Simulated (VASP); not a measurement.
BaFeO3:

```
Ba Fe O
1.0
     3.97273    0.00000    0.00000
     0.00000    3.97273    0.00000
     0.00000    0.00000    4.46478
Ba Fe O
1 1 3
Direct
  0.50000 0.50000 0.50000
  0.00000 0.00000 0.00000
  0.00000 0.00000 0.50000
  0.00000 0.50000 0.00000
  0.50000 0.00000 0.00000
```

The cell was built by a generator and needn't be a form met in nature.

| Quantity | Value |
| --- | --- |
| Program | VASP 6.6.1 |
| Task | relaxation of cell and atoms |
| Functional | PBE |
| Potentials or basis | VASP PAW PBE potentials, release 64 (Ba_sv, Fe, O) |
| Cutoff | 520 eV |
| k mesh | 4 × 4 × 3 |
| Occupations | gaussian, width 0.15 eV |
| Spin | collinear spin, ferromagnetic start |
| Starting moments | [0.0, 3.0, 0.0, 0.0, 0.0] μB |

At the start: pressure -11.7 GPa; volume 14.09 Å³/atom.

Q: How do energy, volume and symmetry change on relaxing?

A: Over 8 steps the energy falls by 97.1 meV/atom and the volume is 12.44 Å³/atom (-11.7 %); space group Pm-3m (No. 221, to 0.05 Å); moment 3.54 μB per cell.

Step by step:
```csv
step,energy change (eV),largest force (eV/Å),pressure (GPa),volume (Å³)
1,0.0000,0.0000,-11.65,70.47
2,-0.3281,0.0000,5.85,60.51
3,-0.3522,0.0000,1.52,62.33
4,-0.4512,0.0000,1.67,61.72
5,-0.4762,0.0000,2.31,61.25
6,-0.4763,0.0000,2.73,61.15
7,-0.4784,0.0000,-2.19,63.21
8,-0.4853,0.0000,-0.07,62.22
```

Final structure:
```xyz
5
Lattice="3.9550 0.0000 0.0000 0.0000 3.9550 0.0000 0.0000 0.0000 3.9778" Properties=species:S:1:pos:R:3 pbc="T T T"
Ba    1.9775    1.9775    1.9889
Fe    0.0000    3.9550    0.0000
O     0.0000    3.9550    1.9889
O     0.0000    1.9775    3.9778
O     1.9775    3.9550    0.0000
```

Caveat: the k mesh is coarse (spacing up to 0.47 Å⁻¹), so the values aren't converged; a cell with one magnetic atom can't hold antiferromagnetic order, which such compounds often take.

The PBE cell relaxation behind this (5 atoms in its input) took 65 s of wall time on one MPI rank of Intel Xeon 6975P-C (Granite Rapids). Command: `mpirun -np 1 vasp_std > vasp.out`. The host was shared with other jobs, which can slow a run.
